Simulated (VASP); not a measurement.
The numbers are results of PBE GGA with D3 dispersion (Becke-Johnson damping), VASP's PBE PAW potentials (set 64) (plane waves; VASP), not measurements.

A VASP calculation is set up with these files.

POSCAR:
```
HfS2 monolayer
1
    3.7607360912     0.0000000000     0.0000000000
   -1.8803680457     3.2568927842     0.0000000000
    0.0000000000     0.0000000000    19.0708521307
S Hf
2 1
Direct
  0.6666670000   0.3333330000   0.4238775655
  0.3333330000   0.6666670000   0.5761224345
  1.0000000000   1.0000000000   0.5000000000
```

**INCAR**
```
ENCUT = 400   ! plane-wave cut-off (eV)
SYSTEM = HfS2 monolayer
GGA = PE
ISMEAR = 0   ! Gaussian
SIGMA = 0.05   ! width (eV)
IVDW = 12
LASPH = .TRUE.
LREAL = .FALSE.   ! projection in real space or not
ISIF = 2   ! forces and stress, cell fixed
NELM = 100   ! most electronic steps
EDIFFG = -0.02   ! ionic stop
LWAVE = .FALSE.
PREC = Accurate
LCHARG = .FALSE.
NSW = 30
LMAXMIX = 6   ! l cut-off of mixed one-centre charges
IBRION = 2
ALGO = Normal
EDIFF = 1E-6   ! SCF stop (eV)
```

### KPOINTS
```
Automatic mesh
0
Gamma
12 12 1
0 0 0
```

POTCAR, in this order: S Hf_pv (PBE.64 set). Program: vasp_std.

The resulting files:

### OSZICAR
```
       N       E                     dE             d eps       ncg     rms          rms(c)
DAV:   1     0.920284735795E+02    0.92028E+02   -0.89163E+03   722   0.895E+02
DAV:   2    -0.139713455334E+02   -0.10600E+03   -0.10379E+03   748   0.180E+02
DAV:   3    -0.247925327624E+02   -0.10821E+02   -0.10794E+02   829   0.582E+01
DAV:   4    -0.249591806201E+02   -0.16665E+00   -0.16636E+00   810   0.872E+00
DAV:   5    -0.249646069464E+02   -0.54263E-02   -0.54254E-02   794   0.145E+00    0.420E+01
DAV:   6    -0.229211392234E+02    0.20435E+01   -0.71301E+00   703   0.127E+01    0.334E+01
DAV:   7    -0.229559527540E+02   -0.34814E-01   -0.25334E+00   812   0.968E+00    0.648E+00
DAV:   8    -0.228187223786E+02    0.13723E+00   -0.67694E-01   703   0.473E+00    0.217E+00
DAV:   9    -0.228179636586E+02    0.75872E-03   -0.46546E-02   880   0.146E+00    0.121E+00
DAV:  10    -0.228176475429E+02    0.31612E-03   -0.53677E-03   814   0.388E-01    0.228E-01
DAV:  11    -0.228174979844E+02    0.14956E-03   -0.10215E-03   855   0.166E-01    0.303E-01
DAV:  12    -0.228174837102E+02    0.14274E-04   -0.95923E-05   805   0.555E-02    0.196E-01
DAV:  13    -0.228175394247E+02   -0.55714E-04   -0.43277E-05   818   0.366E-02    0.173E-02
DAV:  14    -0.228176544072E+02   -0.11498E-03   -0.43651E-05   745   0.283E-02    0.390E-02
DAV:  15    -0.228177243692E+02   -0.69962E-04   -0.73986E-06   766   0.124E-02    0.379E-02
DAV:  16    -0.228177568822E+02   -0.32513E-04   -0.58759E-06   736   0.778E-03    0.187E-02
DAV:  17    -0.228177775582E+02   -0.20676E-04   -0.43039E-06   687   0.903E-03    0.104E-02
DAV:  18    -0.228177888917E+02   -0.11333E-04   -0.51557E-07   635   0.366E-03    0.703E-03
DAV:  19    -0.228178004745E+02   -0.11583E-04   -0.40099E-07   502   0.238E-03    0.351E-03
DAV:  20    -0.228178087745E+02   -0.83000E-05   -0.35525E-07   579   0.203E-03    0.206E-03
DAV:  21    -0.228178124939E+02   -0.37194E-05   -0.15532E-07   579   0.123E-03    0.168E-03
DAV:  22    -0.228178134839E+02   -0.99009E-06   -0.33047E-08   523   0.653E-04
   1 F= -.23447972E+02 E0= -.23447972E+02  d E =-.234480E+02
       N       E                     dE             d eps       ncg     rms          rms(c)
DAV:   1    -0.228391885474E+02   -0.21376E-01   -0.25525E+00   570   0.792E+00    0.177E+00
DAV:   2    -0.228496678735E+02   -0.10479E-01   -0.12673E-01   647   0.211E+00    0.104E+00
DAV:   3    -0.228492871019E+02    0.38077E-03   -0.25894E-03   838   0.348E-01    0.550E-01
DAV:   4    -0.228491248770E+02    0.16222E-03   -0.11467E-03   766   0.180E-01    0.180E-01
DAV:   5    -0.228491520508E+02   -0.27174E-04   -0.14591E-04   738   0.695E-02    0.496E-02
DAV:   6    -0.228491455738E+02    0.64770E-05   -0.16513E-05   745   0.230E-02    0.290E-02
DAV:   7    -0.228491478826E+02   -0.23089E-05   -0.18099E-05   759   0.220E-02    0.674E-03
DAV:   8    -0.228491497207E+02   -0.18381E-05   -0.23655E-06   717   0.937E-03    0.521E-03
DAV:   9    -0.228491508804E+02   -0.11597E-05   -0.58858E-08   523   0.152E-03    0.200E-03
DAV:  10    -0.228491534713E+02   -0.25909E-05   -0.39171E-07   551   0.303E-03    0.208E-03
DAV:  11    -0.228491541080E+02   -0.63674E-06   -0.40763E-08   481   0.131E-03
   2 F= -.23483853E+02 E0= -.23483853E+02  d E =-.358802E-01
       N       E                     dE             d eps       ncg     rms          rms(c)
DAV:   1    -0.228471321316E+02    0.20213E-02   -0.25641E+00   570   0.795E+00    0.181E+00
DAV:   2    -0.228576105847E+02   -0.10478E-01   -0.12641E-01   647   0.211E+00    0.105E+00
DAV:   3    -0.228571939112E+02    0.41667E-03   -0.26366E-03   824   0.353E-01    0.544E-01
DAV:   4    -0.228570434621E+02    0.15045E-03   -0.11172E-03   773   0.177E-01    0.174E-01
DAV:   5    -0.228570690201E+02   -0.25558E-04   -0.13039E-04   717   0.667E-02    0.478E-02
DAV:   6    -0.228570636520E+02    0.53681E-05   -0.14775E-05   745   0.219E-02    0.282E-02
DAV:   7    -0.228570668877E+02   -0.32357E-05   -0.16861E-05   752   0.214E-02    0.701E-03
DAV:   8    -0.228570690928E+02   -0.22051E-05   -0.23621E-06   710   0.933E-03    0.506E-03
DAV:   9    -0.228570711665E+02   -0.20737E-05   -0.98860E-08   523   0.174E-03    0.108E-03
DAV:  10    -0.228570739487E+02   -0.27822E-05   -0.40370E-07   551   0.302E-03    0.199E-03
DAV:  11    -0.228570751320E+02   -0.11833E-05   -0.68361E-08   530   0.146E-03    0.103E-03
DAV:  12    -0.228570763234E+02   -0.11914E-05   -0.90112E-08   516   0.100E-03    0.151E-03
DAV:  13    -0.228570766480E+02   -0.32457E-06   -0.24481E-08   474   0.500E-04
   3 F= -.23496241E+02 E0= -.23496241E+02  d E =-.482683E-01
```

**OUTCAR**
```
------------------------ aborting loop because EDIFF is reached ----------------------------------------
 Edisp (eV)   -0.63916
  FORCE on cell =-STRESS in cart. coord.  units (eV):
  Direction    XX          YY          ZZ          XY          YZ          ZX
  --------------------------------------------------------------------------------------
  Total      -2.67610    -2.67610    -0.04374     0.00000     0.00000     0.00000
  in kB     -18.35553   -18.35553    -0.30004     0.00000     0.00000     0.00000
  external pressure =      -12.34 kB  Pullay stress =        0.00 kB
  volume of cell :      233.59
      direct lattice vectors                 reciprocal lattice vectors
     3.760736091  0.000000000  0.000000000     0.265905391  0.153520559  0.000000000
    -1.880368046  3.256892784  0.000000000     0.000000000  0.307041117  0.000000000
     0.000000000  0.000000000 19.070852131     0.000000000  0.000000000  0.052436042
 POSITION                                       TOTAL-FORCE (eV/Angst)
 -----------------------------------------------------------------------------------
      1.88037      1.08563      8.15137        -0.000000      0.000000      0.005880
     -0.00000      2.17126     10.91948        -0.000000      0.000000     -0.005880
      0.00000      0.00000      9.53543         0.000000      0.000000      0.000000
 -----------------------------------------------------------------------------------
    total drift:                               -0.000000     -0.000000      0.000000
  FREE ENERGIE OF THE ION-ELECTRON SYSTEM (eV)
  ---------------------------------------------------
  free  energy   TOTEN  =       -23.4962407352 eV

  energy  without entropy=      -23.4962407352  energy(sigma->0) =      -23.49624074

 reached required accuracy - stopping structural energy minimisation
```
(Selected blocks of OUTCAR.)

CONTCAR:
```
HfS2 monolayer
   1.00000000000000
     3.7607360912000001    0.0000000000000000    0.0000000000000000
    -1.8803680457000000    3.2568927842000002    0.0000000000000000
     0.0000000000000000    0.0000000000000000   19.0708521307000005
  S               Hf
     2     1
Direct
     0.6666669999999968    0.3333330000000032    0.4274256234948920
     0.3333330000000032    0.6666669999999968    0.5725743765051080
     0.0000000000000000    0.0000000000000000    0.5000000000000000
```

File OUTCAR:
```
 val. band max:       -3.8287723529   @ k =   0.0000   0.0000   0.0000

 cond. band min:      -2.1571990085   @ k =   0.5000   0.0000   0.0000


 Fermi energy:        -3.5635947696

 k-point     1 :       0.0000    0.0000    0.0000
  band No.  band energies     occupation
      1     -34.5347      2.00000
      2     -34.4208      2.00000
      3     -34.4208      2.00000
      4     -16.2993      2.00000
      5     -14.8854      2.00000
      6      -7.3847      2.00000
      7      -6.4477      2.00000
      8      -6.4477      2.00000
      9      -4.3301      2.00000
     10      -3.8288      2.00000
     11      -3.8288      2.00000
     12      -1.7006      0.00000
     13      -1.7006      0.00000
     14      -0.8114      0.00000
     15       1.6107      0.00000

 k-point     2 :       0.0833    0.0000    0.0000
  band No.  band energies     occupation
      1     -34.5331      2.00000
      2     -34.4297      2.00000
      3     -34.4228      2.00000
      4     -16.2282      2.00000
      5     -14.8970      2.00000
      6      -7.3126      2.00000
      7      -6.5585      2.00000
      8      -6.4047      2.00000
      9      -4.2907      2.00000
     10      -4.1851      2.00000
     11      -4.0043      2.00000
     12      -1.6526      0.00000
     13      -1.4752      0.00000
     14      -0.6486      0.00000
     15       1.5512      0.00000

 k-point     3 :       0.1667    0.0000    0.0000
  band No.  band energies     occupation
      1     -34.5287      2.00000
      2     -34.4540      2.00000
      3     -34.4283      2.00000
      4     -16.0280      2.00000
      5     -14.9278      2.00000
      6      -7.1305      2.00000
      7      -6.7627      2.00000
      8      -6.2925      2.00000
      9      -5.1586      2.00000
     10      -4.3548      2.00000
     11      -3.9893      2.00000
     12      -1.7285      0.00000
     13      -0.9979      0.00000
     14      -0.3048      0.00000
     15       1.1479      0.00000
...
```

The cell holds a wide vacuum, so values per volume refer to the whole cell. Unless said otherwise, spin-orbit coupling is left out, though it shifts the bands of the heavy elements here.

The cell is a sheet with vacuum, built from a generated structure.
